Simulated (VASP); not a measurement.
These are PBE GGA, VASP's PBE PAW potentials (set 64) (plane waves; VASP) values and carry that method's errors.

A VASP calculation is set up with these files.

### POSCAR
```
InN
1
    0.0000000000     2.5372320000     2.5372320000
    2.5372320000     0.0000000000     2.5372320000
    2.5372320000     2.5372320000     0.0000000000
In N
1 1
Direct
  0.0000000000   0.0000000000   0.0000000000
  0.2500000000   0.2500000000   0.2500000000
```

**INCAR**
```
! general
SYSTEM =InN
PREC   =Accurate
ENCUT  =400   ! plane-wave cut-off (eV)
LREAL  =F   ! projection in real space or not
LASPH  =T   ! aspherical one-centre terms

! electronic loop
EDIFF  =1E-6   ! SCF stop (eV)
NELM   =100
ALGO   =Normal   ! blocked Davidson
LMAXMIX=4   ! l cut-off of mixed one-centre charges

! smearing
ISMEAR =0   ! Gaussian
SIGMA  =0.05

! functional
GGA    =PE

! ions
ISIF   =2   ! forces and stress, cell fixed

! output
LWAVE  =F
LCHARG =F
```

**KPOINTS**
```
Automatic
0
gamma
  8 8 8
0 0 0
```

POTCAR, in this order: In_d N (PBE.64 set). Program: vasp_std.

At this cut-off the stress carries a Pulay error, which pulls relaxed volumes low. Unless said otherwise, spin-orbit coupling is left out, though it shifts the bands of the heavy elements here.

Estimate the energy per atom (σ→0), pressure, band gap (on the k-mesh).

| Quantity | Result |
|---|---|
| energy per atom (σ→0) | -5343 meV/atom |
| band gap (on the k-mesh) | none (metal, semimetal or under 0.01 eV) |
| pressure | -3.76 GPa |

OSZICAR:
```
...
DAV:   7    -0.107018302441E+02    0.42076E-01   -0.56294E-01   805   0.956E+00    0.219E+00
DAV:   8    -0.106897075723E+02    0.12123E-01   -0.98944E-02   884   0.303E+00    0.550E-01
DAV:   9    -0.106863343782E+02    0.33732E-02   -0.87007E-03  1184   0.179E+00    0.228E-01
DAV:  10    -0.106868353242E+02   -0.50095E-03   -0.16148E-03   794   0.354E-01    0.801E-02
DAV:  11    -0.106868796440E+02   -0.44320E-04   -0.62017E-05   965   0.720E-02    0.187E-02
DAV:  12    -0.106868797931E+02   -0.14909E-06   -0.25773E-05   874   0.560E-02    0.128E-02
DAV:  13    -0.106868788307E+02    0.96236E-06   -0.38895E-06   927   0.359E-02
   1 F= -.10686879E+02 E0= -.10686803E+02  d E =-.151216E-03
```

The structure comes from a computed database's InN entry; how it stands against other phases isn't given here. The cell was not relaxed at this level.
